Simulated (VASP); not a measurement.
Calculation: rev-vdW-DF2, VASP's PBE PAW potentials (set 64) (plane waves; VASP).

VASP ran on this input.

**POSCAR**
```
EuS
1.0
  0.0000000000   2.9850000000   2.9850000000
  2.9850000000   0.0000000000   2.9850000000
  2.9850000000   2.9850000000   0.0000000000
Eu S
1 1
Direct
  0.0000000000   0.0000000000   0.0000000000
  0.5000000000   0.5000000000   0.5000000000
```

### INCAR
```
SYSTEM=EuS
PREC=Accurate; ENCUT=520; LREAL=.FALSE.
LASPH=.TRUE.
EDIFF=1E-6; NELM=100; ALGO=Normal
LMAXMIX=6
ISMEAR=0; SIGMA=0.05
GGA=MK; LUSE_VDW=.TRUE.; AGGAC=0.0
PARAM1=0.1234568; PARAM2=0.7114; ZAB_VDW=-1.8867
IBRION=2; NSW=60; ISIF=3
EDIFFG=-0.01
LWAVE=.FALSE.; LCHARG=.FALSE.
```

### KPOINTS
```
Automatic mesh
0
Gamma
7 7 7
0 0 0
```

POTCAR, in this order: Eu_2 S (PBE.64 set). Program: vasp_std.

The 4f electrons are frozen in the core of the lanthanide potential, so 4f levels, which can set the real gap, and their magnetism are missing. Energy and stress use the plane-wave basis of the starting cell.

### Question
Estimate the energy per atom (σ→0), volume per atom.

### Answer

```yaml
energy per atom (σ→0): -354.4 kJ/mol of atoms
volume_per_atom: 24.70 Å^3/atom
```

### OSZICAR
```
...
DAV:   1    -0.737084361889E+01   -0.29493E-01   -0.49629E-01   625   0.690E+00    0.133E+00
DAV:   2    -0.735144921508E+01    0.19394E-01   -0.34211E-02   652   0.116E+00    0.548E-01
DAV:   3    -0.734677194510E+01    0.46773E-02   -0.94063E-03   684   0.835E-01    0.265E-01
DAV:   4    -0.734633610937E+01    0.43584E-03   -0.64133E-04   719   0.325E-01    0.183E-01
DAV:   5    -0.734626300723E+01    0.73102E-04   -0.28886E-04   702   0.194E-01    0.550E-02
DAV:   6    -0.734625660496E+01    0.64023E-05   -0.27412E-05   702   0.368E-02    0.422E-03
DAV:   7    -0.734625634529E+01    0.25968E-06   -0.33840E-07   337   0.712E-03
   3 F= -.73462563E+01 E0= -.73462563E+01  d E =-.499756E-01
```

The compound is EuS in the rock salt structure. This run relaxes it. Symmetry was kept, so distortions that lower it aren't found.
